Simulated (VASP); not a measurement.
These are PBE GGA, VASP's PBE PAW potentials (set 64) (plane waves; VASP) values and carry that method's errors.

Input for VASP

**INCAR**
```
# general
SYSTEM = K2S
PREC   = Accurate
ENCUT  = 530
LREAL  = .False.
LASPH  = .True.

# electronic loop
EDIFF  = 1E-7
NELM   = 100
ALGO   = Normal

# smearing
ISMEAR = 0
SIGMA  = 0.05

# functional
GGA    = PE

# ions
IBRION = 6
NSW    = 1
ISIF   = 3
POTIM  = 0.015
NFREE  = 2

# output
LWAVE  = .False.
LCHARG = .False.
```

KPOINTS:
```
Regular mesh
0
G
  5 5 5
0 0 0
```

### POSCAR
```
K2S
1.0
  0.0000000000   3.7297298228   3.7297298228
  3.7297298228   0.0000000000   3.7297298228
  3.7297298228   3.7297298228   0.0000000000
K S
2 1
Cartesian
  1.8648649114   1.8648649114   1.8648649114
  5.5945947342   5.5945947342   5.5945947342
  3.7297298228   3.7297298228   0.0000000000
```

POTCAR, in this order: K_sv S (PBE.64 set). Program: vasp_std.

Output of the run:

File OUTCAR:
```
 ion  position               nearest neighbor table
   1  0.250  0.250  0.250-   3 3.23   3 3.23   3 3.23   3 3.23   2 3.73   2 3.73   2 3.73   2 3.73
                             2 3.73   2 3.73
   2  0.750  0.750  0.750-   3 3.23   3 3.23   3 3.23   3 3.23   1 3.73   1 3.73   1 3.73   1 3.73
                             1 3.73   1 3.73
   3  0.000  0.000  0.000-   1 3.23   2 3.23   2 3.23   2 3.23   2 3.23   1 3.23   1 3.23   1 3.23
  LATTYP: Found a face centered cubic cell.
 ALAT       =     7.4594596456
 Subroutine PRICEL returns:
 Original cell was already a primitive cell.
 Subroutine GETGRP returns: Found 48 space group operations
The static configuration has the point symmetry O_h .
The dynamic configuration has the point symmetry O_h .
 Subroutine INISYM returns: Found 48 space group operations
 Subroutine IBZKPT returns following result:
 Found     10 irreducible k-points:

 Following reciprocal coordinates:
            Coordinates               Weight
  0.000000  0.000000  0.000000      1.000000
  0.200000  0.000000  0.000000      8.000000
  0.400000  0.000000  0.000000      8.000000
  0.200000  0.200000  0.000000      6.000000
  0.400000  0.200000  0.000000     24.000000
 -0.400000  0.200000  0.000000     24.000000
 -0.200000  0.200000  0.000000     12.000000
  0.400000  0.400000  0.000000      6.000000
 -0.400000  0.400000  0.000000     12.000000
 -0.400000  0.400000  0.200000     24.000000
 Subroutine IBZKPT_HF returns following result:
   k-points           NKPTS =     10   k-points in BZ     NKDIM =     10   number of bands    NBANDS=     16
   number of dos      NEDOS =    301   number of ions     NIONS =      3
   total plane-waves  NPLWV =  64000
   dimension x,y,z NGX =    40 NGY =   40 NGZ =   40
   dimension x,y,z NGXF=    80 NGYF=   80 NGZF=   80
   ions per type =               2   1
   PREC   = accura    normal or accurate (medium, high low for compatibility)
   ISTART =      0    job   : 0-new  1-cont  2-samecut
   ICHARG =      2    charge: 1-file 2-atom 10-const
   ISPIN  =      1    spin polarized calculation?
...
```

**OUTCAR**
```


   1 f  =    4.701639 THz    29.541268 2PiTHz  156.829792 cm-1    19.444407 meV

   2 f  =    4.701639 THz    29.541268 2PiTHz  156.829792 cm-1    19.444407 meV

   3 f  =    4.701639 THz    29.541268 2PiTHz  156.829792 cm-1    19.444407 meV

   4 f  =    3.719494 THz    23.370272 2PiTHz  124.068975 cm-1    15.382586 meV

   5 f  =    3.719494 THz    23.370272 2PiTHz  124.068975 cm-1    15.382586 meV

   6 f  =    3.719494 THz    23.370272 2PiTHz  124.068975 cm-1    15.382586 meV

   7 f/i=    0.005068 THz     0.031842 2PiTHz    0.169044 cm-1     0.020959 meV

   8 f/i=    0.005068 THz     0.031842 2PiTHz    0.169044 cm-1     0.020959 meV

   9 f/i=    0.005068 THz     0.031842 2PiTHz    0.169044 cm-1     0.020959 meV

 ELASTIC MODULI CONTR FROM IONIC RELAXATION (kBar)
 Direction    XX          YY          ZZ          XY          YZ          ZX
 --------------------------------------------------------------------------------
 XX          -0.0000     -0.0000     -0.0000     -0.0000     -0.0000      0.0000
 YY          -0.0000     -0.0000     -0.0000     -0.0000     -0.0000      0.0000
 ZZ          -0.0000     -0.0000     -0.0000     -0.0000     -0.0000      0.0000
 XY          -0.0000     -0.0000     -0.0000    -20.2369      0.0000     -0.0000
 YZ          -0.0000     -0.0000     -0.0000      0.0000    -20.2369      0.0000
 ZX           0.0000      0.0000      0.0000     -0.0000      0.0000    -20.2369
 --------------------------------------------------------------------------------

 TOTAL ELASTIC MODULI (kBar)
 Direction    XX          YY          ZZ          XY          YZ          ZX
 --------------------------------------------------------------------------------
 XX         346.0326    106.7799    106.7799     -0.0000     -0.0000     -0.0000
 YY         106.7799    346.0326    106.7799     -0.0000     -0.0000      0.0000
 ZZ         106.7799    106.7799    346.0326     -0.0000     -0.0000      0.0000
 XY          -0.0000     -0.0000     -0.0000     85.6233      0.0000     -0.0000
 YZ          -0.0000     -0.0000     -0.0000      0.0000     85.6233      0.0000
 ZX          -0.0000      0.0000      0.0000     -0.0000      0.0000     85.6233
 --------------------------------------------------------------------------------
```
(Selected blocks of OUTCAR.)

The compound is K2S in the antifluorite structure. It was relaxed first.
